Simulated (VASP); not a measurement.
# ReOs (F-43m) in VASP: a series of runs

Runs on ReOs. Level: PBE. Tasks: single point.

All numbers are computed with VASP 6.6.1; they aren't measurements. Logs are shortened: lines on timing, memory, paths and dates and some standing lists are left out, and cuts for length are marked.

**1. The cell of the first run**

It takes space group F-43m (No. 216, cubic). The conventional cell has a = 5.597 Å, b = 5.597 Å, c = 5.597 Å, α = 90.00°, β = 90.00°, γ = 90.00°. Within 3.2 Å of Re (site symmetry -43m) lie 4 Os at 2.42 Å. Os (site symmetry -43m) has 4 Re at 2.42 Å within 3.2 Å.

The cell was generated, and may not be a known phase.

**2. Single point, PBE**

Contents of INCAR:

```
PREC = Accurate ; ENCUT = 600
EDIFF = 1E-6 ; ISMEAR = 0
SIGMA = 0.1 ; LREAL = F
LASPH = T ; NELM = 120
ALGO = Normal ; ISIF = 2
LWAVE = F ; LCHARG = F
GGA = PE ; NBANDS = 14
GGA_COMPAT = F
```

Contents of KPOINTS:

```
Automatic mesh
0
Gamma
  6 6 6
```

Contents of POSCAR:

```
ReOs
1.0
    0.0000000000      2.7982991059      2.7982991059
    2.7982991059      0.0000000000      2.7982991059
    2.7982991059      2.7982991059      0.0000000000
Re Os
1 1
Direct
    0.2500000000      0.2500000000      0.2500000000
    0.0000000000      0.0000000000      0.0000000000
```

Potentials or basis: VASP PAW PBE potentials, release 64 (Re, Os).

The run is started by

```
cat potpaw_PBE.64/Re/POTCAR potpaw_PBE.64/Os/POTCAR > POTCAR
mpirun -np 1 vasp_std > vasp.out
```

OUTCAR:

```text
PREC = Accurate
   ENCUT = 600
   EDIFF = 1E-6
   ISMEAR = 0
   LREAL = F
   LASPH = T
   NELM = 120
   ISIF = 2
   GGA = PE

 ion  position               nearest neighbor table
   1  0.250  0.250  0.250-   2 2.42   2 2.42   2 2.42   2 2.42
   2  0.000  0.000  0.000-   1 2.42   1 2.42   1 2.42   1 2.42

  LATTYP: Found a face centered cubic cell.
 ALAT       =     5.5965982118

  Lattice vectors:

 A1 = (   0.0000000000,   2.7982991059,   2.7982991059)
 A2 = (   2.7982991059,   0.0000000000,   2.7982991059)
 A3 = (   2.7982991059,   2.7982991059,   0.0000000000)

Analysis of symmetry for initial positions (statically):
=====================================================================
 Subroutine PRICEL returns:
 Original cell was already a primitive cell.

 Routine SETGRP: Setting up the symmetry group for a
 face centered cubic supercell.

 Subroutine GETGRP returns: Found 24 space group operations
 (whereof 24 operations were pure point group operations)
 out of a pool of 48 trial point group operations.

The static configuration has the point symmetry T_d .

Analysis of symmetry for dynamics (positions and initial velocities):
=====================================================================
 Subroutine PRICEL returns:
 Original cell was already a primitive cell.

 Routine SETGRP: Setting up the symmetry group for a
 face centered cubic supercell.

 Subroutine GETGRP returns: Found 24 space group operations
 (whereof 24 operations were pure point group operations)
 out of a pool of 48 trial point group operations.

The dynamic configuration has the point symmetry T_d .

 Subroutine INISYM returns: Found 24 space group operations
 (whereof 24 operations are pure point group operations),
 and found     1 'primitive' translations

----------------------------------------------------------------------------------------

                                     Primitive cell

  volume of cell :      43.8240

  direct lattice vectors                    reciprocal lattice vectors
     0.000000000  2.798299106  2.798299106    -0.178679970  0.178679970  0.178679970
     2.798299106  0.000000000  2.798299106     0.178679970 -0.178679970  0.178679970
     2.798299106  2.798299106  0.000000000     0.178679970  0.178679970 -0.178679970

  length of vectors
     3.957392547  3.957392547  3.957392547     0.309482786  0.309482786  0.309482786

  position of ions in fractional coordinates (direct lattice)
     0.250000000  0.250000000  0.250000000
     0.000000000  0.000000000  0.000000000

  ion indices of the primitive-cell ions
   primitive index   ion index
                 1           1
                 2           2

----------------------------------------------------------------------------------------

 KPOINTS: Automatic mesh

Automatic generation of k-mesh.
 Grid dimensions read from file:
 generate k-points for:    6    6    6

 Generating k-lattice:

  Cartesian coordinates                     Fractional coordinates (reciprocal lattice)
    -0.029779995  0.029779995  0.029779995     0.166666667  0.000000000  0.000000000
     0.029779995 -0.029779995  0.029779995     0.000000000  0.166666667  0.000000000
     0.029779995  0.029779995 -0.029779995     0.000000000  0.000000000  0.166666667

  Length of vectors
     0.051580464  0.051580464  0.051580464

  Shift w.r.t. Gamma in fractional coordinates (k-lattice)
     0.000000000  0.000000000  0.000000000

 Subroutine IBZKPT returns following result:
 ===========================================

 Found     16 irreducible k-points:

 Following reciprocal coordinates:
            Coordinates               Weight
  0.000000  0.000000  0.000000      1.000000
  0.166667  0.000000  0.000000      8.000000
  0.333333  0.000000  0.000000      8.000000
  0.500000  0.000000  0.000000      4.000000
  0.166667  0.166667  0.000000      6.000000
  0.333333  0.166667  0.000000     24.000000
[... 8 lines left out ...]
 -0.333333  0.333333  0.166667     24.000000
 -0.333333  0.500000  0.166667     12.000000
   k-points           NKPTS =     16   k-points in BZ     NKDIM =     16   number of bands    NBANDS=     14
   number of dos      NEDOS =    301   number of ions     NIONS =      2
   total plane-waves  NPLWV =  32768
   dimension x,y,z NGX =    32 NGY =   32 NGZ =   32
   dimension x,y,z NGXF=    64 NGYF=   64 NGZF=   64
   ions per type =               1   1
   NGX,Y,Z   is equivalent  to a cutoff of  13.44, 13.44, 13.44 a.u.
   NGXF,Y,Z  is equivalent  to a cutoff of  26.89, 26.89, 26.89 a.u.
 SYSTEM =  unknown system
   PREC   = accura    normal or accurate (medium, high low for compatibility)
   ISTART =      0    job   : 0-new  1-cont  2-samecut
   ICHARG =      2    charge: 1-file 2-atom 10-const
   ISPIN  =      1    spin polarized calculation?
   LNONCOLLINEAR =      F non collinear calculations
   LSORBIT =      F    spin-orbit coupling
   LASPH  =      T    aspherical Exc in radial PAW
   ENCUT  =  600.0 eV  44.10 Ry    6.64 a.u.   7.90  7.90  7.90*2*pi/ulx,y,z
   NELM   =    120;   NELMIN=  2; NELMDL= -5     # of ELM steps
   EDIFF  = 0.1E-05   stopping-criterion for ELM
   LREAL  =      F    real-space projection
   EDIFFG = 0.1E-04   stopping-criterion for IOM
   NSW    =      0    number of steps for IOM
   IBRION =     -1    ionic relax: 0-MD 1-quasi-New 2-CG
   NFREE  =      0    steps in history (QN), initial steepest desc. (CG)
   ISIF   =      2    stress and relaxation
   ISYM   =      2    0-nonsym 1-usesym 2-fastsym
   POTIM  = 0.5000    time-step for ionic-motion
   TEBEG  =    0.0;   TEEND  =   0.0 temperature during run
   PSTRESS=    0.0 pullay stress
   NELECT =      15.0000    total number of electrons
   NUPDOWN=      -1.0000    fix difference up-down
   EMIN   =  10.00;   EMAX   =-10.00  energy-range for DOS
   EFERMI =   0.00;   METHOD = LEGACY
   ISMEAR =     0;   SIGMA  =   0.10  broadening in eV -4-tet -1-fermi 0-gaus
   EFERMI_NEDOS =   21; number of points for ismear=-14 and -15
   IALGO  =     38    algorithm
   IMIX   =      4    mixing-type and parameters
     AMIX     =   0.40;   BMIX     =  1.00
     AMIX_MAG =   1.60;   BMIX_MAG =  1.00
  volume/ion in A,a.u.               =      21.91       147.87
  Fermi-wavevector in a.u.,A,eV,Ry     =   1.145164  2.164047 17.842696  1.311401
  Thomas-Fermi vector in A             =   2.281854
   LORBIT       =      0    0 simple, 1 ext, 2 COOP (PROOUT), +10 PAW based schemes
   GGA     = PE    functional components
   LHFCALC =     F    Hartree Fock is set to
   AEXX    =    0.0000 exact exchange contribution
   IVDW    =     0    specifies the selected vdW correction
   LEPSILON=     F    determine dielectric tensor
   LRPA    =     F    only Hartree local field effects (RPA)
 non-spin polarized calculation
 Gauss-broadening in eV      SIGMA  =   0.10
  energy-cutoff  :      600.00
  volume of cell :       43.82
 maximum number of plane-waves:      1484
   NGX = 15   NGY = 15   NGZ = 15

 number of electron      15.0000000 magnetization

 Free energy of the ion-electron system (eV)
  ---------------------------------------------------
  ext. energy  EPLUGINS =         0.00000000
  ---------------------------------------------------
  free energy    TOTEN  =       -21.05490818 eV

  energy without entropy =      -21.04845040  energy(sigma->0) =      -21.05167929

 E-fermi :   4.0813     XC(G=0): -11.1239

 val. band max:        4.0055124833   @ k =   0.0000   0.0000   0.0000
 cond. band min:       4.1423496231   @ k =   0.5000   0.3333   0.0000
 fundamental gap:      0.1368371398
 Fermi energy:         4.0813365700

 k-point     1 :       0.0000    0.0000    0.0000
  band No.  band energies     occupation
      1      -3.2683      2.00000
      2       0.3261      2.00000
      3       0.3261      2.00000
      4       1.0006      2.00000
      5       1.0006      2.00000
      6       1.0006      2.00000
      7       4.0055      1.71642
      8       4.0055      1.71642
      9       4.0055      1.71642
     10       7.2678      0.00000
     11       7.2678      0.00000
     12      14.9830      0.00000
     13      15.4867      0.00000
     14      16.7238      0.00000

 k-point     2 :       0.1667    0.0000    0.0000
  band No.  band energies     occupation
      1      -2.7742      2.00000
      2       0.1551      2.00000
      3       0.1551      2.00000
      4       0.9348      2.00000
      5       1.3366      2.00000
      6       1.3366      2.00000
      7       3.4465      2.00000
      8       3.9814      1.84250
      9       3.9814      1.84250
     10       7.2021      0.00000
     11       7.2021      0.00000
     12      13.5273      0.00000
     13      14.6124      0.00000
     14      16.3523      0.00000

 k-point     3 :       0.3333    0.0000    0.0000
  band No.  band energies     occupation
      1      -1.5737      2.00000
      2       0.2334      2.00000
      3       0.2334      2.00000
      4       0.7783      2.00000
      5       1.3040      2.00000
      6       1.3040      2.00000
      7       2.6694      2.00000
      8       4.4098      0.00000
      9       4.4098      0.00000
     10       6.8978      0.00000
     11       6.8978      0.00000
     12       9.5074      0.00000
     13      13.9802      0.00000
     14      14.6547      0.00000
[... 188 lines left out ...]
 k-point    15 :      -0.3333    0.3333    0.1667
  band No.  band energies     occupation
      1      -0.4368      2.00000
      2      -0.2893      2.00000
      3       0.3231      2.00000
      4       0.8015      2.00000
      5       1.7264      2.00000
      6       1.8485      2.00000
      7       3.2907      2.00000
      8       3.5412      2.00000
      9       5.5664      0.00000
     10       6.6875      0.00000
     11       7.1463      0.00000
     12       7.4549      0.00000
     13       9.4347      0.00000
     14      10.3007      0.00000

 k-point    16 :      -0.3333    0.5000    0.1667
  band No.  band energies     occupation
      1      -0.4492      2.00000
      2      -0.4479      2.00000
      3       0.7223      2.00000
      4       0.8459      2.00000
      5       1.8827      2.00000
      6       2.2501      2.00000
      7       2.5863      2.00000
      8       3.2900      2.00000
      9       7.0491      0.00000
     10       7.1181      0.00000
     11       7.5440      0.00000
     12       7.6541      0.00000
     13       7.9374      0.00000
     14       8.2665      0.00000

------------------------ aborting loop because EDIFF is reached ----------------------------------------

  FORCE on cell =-STRESS in cart. coord.  units (eV):
  Direction    XX          YY          ZZ          XY          YZ          ZX
  --------------------------------------------------------------------------------------
  -------------------------------------------------------------------------------------
  Total       -0.2823276     -0.2823276     -0.2823276      0.0000000      0.0000000      0.0000000
  in kB      -10.3217080    -10.3217080    -10.3217080      0.0000000      0.0000000      0.0000000
  external PRESSURE =     -10.3217080 kB  Pullay stress =       0.0000000 kB

 VOLUME and BASIS-vectors are now :
 -----------------------------------------------------------------------------
  energy-cutoff  :      600.00
  volume of cell :       43.82
      direct lattice vectors                 reciprocal lattice vectors
     0.000000000  2.798299106  2.798299106    -0.178679970  0.178679970  0.178679970
     2.798299106  0.000000000  2.798299106     0.178679970 -0.178679970  0.178679970
     2.798299106  2.798299106  0.000000000     0.178679970  0.178679970 -0.178679970

 POSITION                                       TOTAL-FORCE (eV/Angst)
 -----------------------------------------------------------------------------------
      1.39915      1.39915      1.39915        -0.000000     -0.000000     -0.000000
      0.00000      0.00000      0.00000         0.000000      0.000000      0.000000
 -----------------------------------------------------------------------------------
    total drift:                                0.000000      0.000000      0.000000

  FREE ENERGIE OF THE ION-ELECTRON SYSTEM (eV)
  ---------------------------------------------------
  free  energy   TOTEN  =       -21.0549081778 eV

  energy  without entropy=      -21.0484503994  energy(sigma->0) =      -21.05167929
```

It took 14 s on 1 thread of Intel Xeon 8481C, shared host; peak memory 0.18 GiB.

Results:

| Item | Value |
| --- | --- |
| Free energy | -21.0549 eV |
| Pressure | -1.0 GPa |
| Band gap on the k mesh | zero (an odd number of electrons rules out a gap without spin polarisation) |

Levels at points of the mesh, in eV from the Fermi level:
| k point | band 4 | band 5 | band 6 | band 7 | band 8 | band 9 | band 10 | band 11 |
| --- | --- | --- | --- | --- | --- | --- | --- | --- |
| (0.00, 0.00, 0.00) | -3.08 | -3.08 | -3.08 | -0.08 | -0.08 | -0.08 | 3.19 | 3.19 |
| (0.50, 0.00, 0.00) | -3.43 | -3.30 | -3.30 | -1.35 | 0.90 | 0.90 | 2.44 | 2.44 |
| (0.50, 0.50, 0.00) | -3.25 | -2.59 | -2.47 | -1.21 | -0.36 | 2.80 | 2.80 | 3.64 |

Caveat: spin-orbit coupling is left out, which moves the levels of the heavy elements.

**3. Single point, PBE**

This run uses another cell than the first one, of 14.72 Å³/atom.

Contents of INCAR:

```
  ALGO = Normal
  EDIFF = 1E-6
  ENCUT = 600
  GGA = PE
  GGA_COMPAT = False
  ISIF = 2
  ISMEAR = 0
  LASPH = True
  LCHARG = True
  LELF = True
  LREAL = False
  LVHAR = True
  LWAVE = False
  NBANDS = 14
  NELM = 120
  PREC = Accurate
  SIGMA = 0.1
```

Contents of KPOINTS:

```
k-points
0
Gamma
  6 6 6
```

Contents of POSCAR:

```
ReOs
1.0
    0.0000000000      2.4510366200      2.4510366200
    2.4510366200      0.0000000000      2.4510366200
    2.4510366200      2.4510366200      0.0000000000
Re Os
1 1
Direct
    0.2500000000      0.2500000000      0.2500000000
    0.0000000000      0.0000000000      0.0000000000
```

Potentials or basis: VASP PAW PBE potentials, release 64 (Re, Os).

The run is started by

```
cat potpaw_PBE.64/Re/POTCAR potpaw_PBE.64/Os/POTCAR > POTCAR
mpirun -np 1 vasp_std > vasp.out
```

OUTCAR:

```text
EDIFF = 1E-6
   ENCUT = 600
   GGA = PE
   ISIF = 2
   ISMEAR = 0
   LASPH = True
   LREAL = False
   NELM = 120
   PREC = Accurate

 ion  position               nearest neighbor table
   1  0.250  0.250  0.250-   2 2.12   2 2.12   2 2.12   2 2.12
   2  0.000  0.000  0.000-   1 2.12   1 2.12   1 2.12   1 2.12

  LATTYP: Found a face centered cubic cell.
 ALAT       =     4.9020732400

  Lattice vectors:

 A1 = (   0.0000000000,   2.4510366200,   2.4510366200)
 A2 = (   2.4510366200,   0.0000000000,   2.4510366200)
 A3 = (   2.4510366200,   2.4510366200,   0.0000000000)

Analysis of symmetry for initial positions (statically):
=====================================================================
 Subroutine PRICEL returns:
 Original cell was already a primitive cell.

 Routine SETGRP: Setting up the symmetry group for a
 face centered cubic supercell.

 Subroutine GETGRP returns: Found 24 space group operations
 (whereof 24 operations were pure point group operations)
 out of a pool of 48 trial point group operations.

The static configuration has the point symmetry T_d .

Analysis of symmetry for dynamics (positions and initial velocities):
=====================================================================
 Subroutine PRICEL returns:
 Original cell was already a primitive cell.

 Routine SETGRP: Setting up the symmetry group for a
 face centered cubic supercell.

 Subroutine GETGRP returns: Found 24 space group operations
 (whereof 24 operations were pure point group operations)
 out of a pool of 48 trial point group operations.

The dynamic configuration has the point symmetry T_d .

 Subroutine INISYM returns: Found 24 space group operations
 (whereof 24 operations are pure point group operations),
 and found     1 'primitive' translations

----------------------------------------------------------------------------------------

                                     Primitive cell
[... 110 lines left out ...]
   IVDW    =     0    specifies the selected vdW correction
   LEPSILON=     F    determine dielectric tensor
   LRPA    =     F    only Hartree local field effects (RPA)
 non-spin polarized calculation
 Gauss-broadening in eV      SIGMA  =   0.10
  energy-cutoff  :      600.00
  volume of cell :       29.45
 maximum number of plane-waves:      1002
   NGX = 13   NGY = 13   NGZ = 13

 number of electron      15.0000000 magnetization

 Free energy of the ion-electron system (eV)
  ---------------------------------------------------
  ext. energy  EPLUGINS =         0.00000000
  ---------------------------------------------------
  free energy    TOTEN  =       -15.64382884 eV

  energy without entropy =      -15.63129526  energy(sigma->0) =      -15.63756205

 E-fermi :   8.5783     XC(G=0): -13.2197

 val. band max:        8.5672716061   @ k =   0.5000   0.3333   0.0000
 cond. band min:       8.6643934590   @ k =   0.0000   0.0000   0.0000
 fundamental gap:      0.0971218529
 Fermi energy:         8.5782948261

 k-point     1 :       0.0000    0.0000    0.0000
  band No.  band energies     occupation
      1      -1.1147      2.00000
      2       2.1964      2.00000
      3       2.1964      2.00000
      4       4.3221      2.00000
      5       4.3221      2.00000
      6       4.3221      2.00000
      7       8.6644      0.22337
      8       8.6644      0.22337
      9       8.6644      0.22337
     10      14.3992      0.00000
     11      14.3992      0.00000
     12      20.5776      0.00000
     13      22.4691      0.00000
     14      22.4692      0.00000
[... 241 lines left out ...]
      1       0.8707      2.00000
      2       0.8822      2.00000
      3       4.0274      2.00000
      4       4.0669      2.00000
      5       6.2432      2.00000
      6       6.4501      2.00000
      7       6.6557      2.00000
      8       7.2659      2.00000
      9      13.3644      0.00000
     10      13.4243      0.00000
     11      13.5893      0.00000
     12      14.1969      0.00000
     13      14.4191      0.00000
     14      14.4603      0.00000

------------------------ aborting loop because EDIFF is reached ----------------------------------------

  FORCE on cell =-STRESS in cart. coord.  units (eV):
  Direction    XX          YY          ZZ          XY          YZ          ZX
  --------------------------------------------------------------------------------------
  -------------------------------------------------------------------------------------
  Total       31.1523009     31.1523009     31.1523009      0.0000000      0.0000000      0.0000000
  in kB     1694.8111651   1694.8111651   1694.8111651      0.0000000      0.0000000      0.0000000
  external PRESSURE =    1694.8111651 kB  Pullay stress =       0.0000000 kB

 VOLUME and BASIS-vectors are now :
 -----------------------------------------------------------------------------
  energy-cutoff  :      600.00
  volume of cell :       29.45
      direct lattice vectors                 reciprocal lattice vectors
     0.000000000  2.451036620  2.451036620    -0.203995320  0.203995320  0.203995320
     2.451036620  0.000000000  2.451036620     0.203995320 -0.203995320  0.203995320
     2.451036620  2.451036620  0.000000000     0.203995320  0.203995320 -0.203995320

 POSITION                                       TOTAL-FORCE (eV/Angst)
 -----------------------------------------------------------------------------------
      1.22552      1.22552      1.22552        -0.000000     -0.000000      0.000000
      0.00000      0.00000      0.00000         0.000000      0.000000     -0.000000
 -----------------------------------------------------------------------------------
    total drift:                                0.000000      0.000000      0.000000

  FREE ENERGIE OF THE ION-ELECTRON SYSTEM (eV)
  ---------------------------------------------------
  free  energy   TOTEN  =       -15.6438288400 eV

  energy  without entropy=      -15.6312952581  energy(sigma->0) =      -15.63756205
```

Wall time 17 s (1 thread of Intel Xeon 8481C, shared host); peak memory 0.16 GiB.

What came out:

| Property | Result |
| --- | --- |
| Free energy | -15.6438 eV |
| Pressure | 169.5 GPa |
| Band gap on the k mesh | zero (an odd number of electrons rules out a gap without spin polarisation) |

Levels at points of the mesh, in eV from the Fermi level:
```tsv
k point	band 5	band 6	band 7	band 8	band 9	band 10
(0.00, 0.00, 0.00)	-4.26	-4.26	0.09	0.09	0.09	5.82
(0.50, 0.00, 0.00)	-5.03	-5.03	-1.23	1.99	1.99	4.25
(0.50, 0.50, 0.00)	-2.18	-2.04	-2.04	-0.97	4.72	4.72
```

Caveat: the k points lie up to 0.37 Å⁻¹ apart, too coarse for converged energies and pressures of a metal; spin-orbit coupling is left out, which moves the levels of the heavy elements.

The gap in the log of VASP goes by the Fermi energy; the results here count the filled bands.